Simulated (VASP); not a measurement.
Method: PBEsol GGA, VASP's PBE PAW potentials (set 64) (plane waves; VASP).

Input for VASP

KPOINTS:
```
Automatic mesh
0
Gamma
3 3 3
0.5 0.5 0.5
```

### INCAR
```
SYSTEM = CdIn2O4
PREC = Accurate; ENCUT = 800; LREAL = Auto
LASPH = T
EDIFF = 1E-6; NELM = 100; ALGO = Normal
LMAXMIX = 4
ISMEAR = 0; SIGMA = 0.01
GGA = PS
ISIF = 2
LWAVE = F; LCHARG = F
```

File POSCAR:
```
CdIn2O4
1
    0.0000000000     4.6912520000     4.6912520000
    4.6912520000     0.0000000000     4.6912520000
    4.6912520000     4.6912520000     0.0000000000
Cd In O
2 4 8
Direct
  0.2500000000   0.2500000000   0.2500000000
  0.0000000000   0.0000000000   0.0000000000
  0.1250000000   0.6250000000   0.6250000000
  0.6250000000   0.6250000000   0.1250000000
  0.6250000000   0.1250000000   0.6250000000
  0.6250000000   0.6250000000   0.6250000000
  0.8617500000   0.8617500000   0.8617500000
  0.8352500000   0.3882500000   0.3882500000
  0.8617500000   0.8617500000   0.4147500000
  0.3882500000   0.8352500000   0.3882500000
  0.4147500000   0.8617500000   0.8617500000
  0.3882500000   0.3882500000   0.3882500000
  0.8617500000   0.4147500000   0.8617500000
  0.3882500000   0.3882500000   0.8352500000
```

POTCAR, in this order: Cd In_d O (PBE.64 set). Program: vasp_std.

Problem. What does the run give for the energy per atom (σ→0), pressure, largest force?

Solution. 
- energy per atom (σ→0): -528.7 kJ/mol-atom
- pressure: -71.2 kbar
- largest force: 0.141 eV/Å

OSZICAR:
```
...
DAV:   9    -0.767231021411E+02    0.45309E-01   -0.21500E-01  1296   0.383E+00    0.837E-01
DAV:  10    -0.767167745713E+02    0.63276E-02   -0.59574E-02  1200   0.188E+00    0.346E-01
DAV:  11    -0.767174113426E+02   -0.63677E-03   -0.35655E-03  1008   0.351E-01    0.213E-01
DAV:  12    -0.767177766229E+02   -0.36528E-03   -0.62184E-04  1160   0.193E-01    0.362E-02
DAV:  13    -0.767177645250E+02    0.12098E-04   -0.90747E-05  1376   0.624E-02    0.249E-02
DAV:  14    -0.767177679264E+02   -0.34014E-05   -0.26664E-05  1032   0.237E-02    0.928E-03
DAV:  15    -0.767177676890E+02    0.23744E-06   -0.26909E-06   768   0.130E-02
   1 F= -.76717768E+02 E0= -.76717768E+02  d E =-.212448E-39
```

The structure comes from a computed database's CdIn2O4 entry (normal spinel), with its cell scaled on purpose, so the pressure doesn't show the functional's misfit to that entry; how it stands against other phases isn't given here. The cell was not relaxed at this level. The run is one of a series of settings (ENCUT = 800 against the base run), some of them coarse on purpose.
